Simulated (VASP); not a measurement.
Output of a VASP run:

### OSZICAR
```
       N       E                     dE             d eps       ncg     rms          rms(c)
DAV:   1     0.161074832178E+03    0.16107E+03   -0.10907E+04  2704   0.176E+03
DAV:   2    -0.163595753891E+02   -0.17743E+03   -0.17165E+03  2889   0.456E+02
DAV:   3    -0.244594963034E+02   -0.80999E+01   -0.80006E+01  2971   0.101E+02
DAV:   4    -0.245748297359E+02   -0.11533E+00   -0.11514E+00  3089   0.116E+01
DAV:   5    -0.245760650129E+02   -0.12353E-02   -0.12351E-02  3008   0.113E+00    0.327E+01
DAV:   6    -0.202611451268E+02    0.43149E+01   -0.31099E+01  3455   0.745E+01    0.938E+00
DAV:   7    -0.193954603220E+02    0.86568E+00   -0.74189E+00  3113   0.361E+01    0.107E+01
DAV:   8    -0.192906029147E+02    0.10486E+00   -0.79926E-01  2875   0.140E+01    0.144E+00
DAV:   9    -0.192632702316E+02    0.27333E-01   -0.77233E-02  3042   0.439E+00    0.300E-01
DAV:  10    -0.192629500933E+02    0.32014E-03   -0.51447E-03  2849   0.894E-01    0.311E-01
DAV:  11    -0.192627507667E+02    0.19933E-03   -0.10915E-03  2759   0.456E-01    0.975E-02
DAV:  12    -0.192627544546E+02   -0.36879E-05   -0.22210E-04  2754   0.183E-01    0.756E-02
DAV:  13    -0.192627424654E+02    0.11989E-04   -0.44905E-05  2754   0.791E-02    0.571E-03
DAV:  14    -0.192627425088E+02   -0.43436E-07   -0.39193E-07  3039   0.811E-03
   1 F= -.19262743E+02 E0= -.19262834E+02  d E =0.273085E-03
```

File OUTCAR:
```
------------------------ aborting loop because EDIFF is reached ----------------------------------------
  FORCE on cell =-STRESS in cart. coord.  units (eV):
  Direction    XX          YY          ZZ          XY          YZ          ZX
  --------------------------------------------------------------------------------------
  Total        1.6228564      1.6228564      1.6228564     -0.0000000     -0.0000000      0.0000000
  in kB      155.6045850    155.6045850    155.6045850     -0.0000000     -0.0000000      0.0000000
  external PRESSURE =     155.6045850 kB  Pullay stress =       0.0000000 kB
  volume of cell :       16.71
      direct lattice vectors                 reciprocal lattice vectors
     0.000000000  2.029143516  2.029143516    -0.246409382  0.246409382  0.246409382
     2.029143516  0.000000000  2.029143516     0.246409382 -0.246409382  0.246409382
     2.029143516  2.029143516  0.000000000     0.246409382  0.246409382 -0.246409382
  FREE ENERGIE OF THE ION-ELECTRON SYSTEM (eV)
  ---------------------------------------------------
  free  energy   TOTEN  =       -19.2627425088 eV

  energy  without entropy=      -19.2630155940  energy(sigma->0) =      -19.26283354
```
(Selected blocks of OUTCAR.)

File POSCAR:
```
VN
1
    0.0000000000     2.0291435156     2.0291435156
    2.0291435156     0.0000000000     2.0291435156
    2.0291435156     2.0291435156     0.0000000000
V N
1 1
Direct
  0.0000000000   0.0000000000   0.0000000000
  0.5000000000   0.5000000000   0.5000000000
```

### Question
Reconstruct the remaining input files.

### Answer
This is not unique; one that fits is the input of the run itself, PBE GGA, plane waves, VASP's PBE PAW potentials (set 64).

**INCAR**
```
# general
SYSTEM =VN
PREC   =Accurate
ENCUT  =600
LREAL  =.FALSE.
LASPH  =.TRUE.   # aspherical one-centre terms

# electronic loop
EDIFF  =1E-7   # SCF stop (eV)
NELM   =100   # most electronic steps
ALGO   =Normal   # blocked Davidson
LMAXMIX=4   # l cut-off of mixed one-centre charges

# smearing
ISMEAR =1   # Methfessel-Paxton
SIGMA  =0.1

# functional
GGA    =PE   # PBE

# ions
ISIF   =2

# output
LWAVE  =.FALSE.
LCHARG =.FALSE.
```

### KPOINTS
```
kpoints
0
G
  14 14 14
```

POTCAR, in this order: V_sv N (PBE.64 set). Program: vasp_std.

The compound is VN in the rock salt structure, which distorts at low temperature. This cell was strained or had an atom moved on purpose. The run is not spin-polarised, so no magnetic state was tried. VASP warned that the highest band is occupied, so more bands are needed.
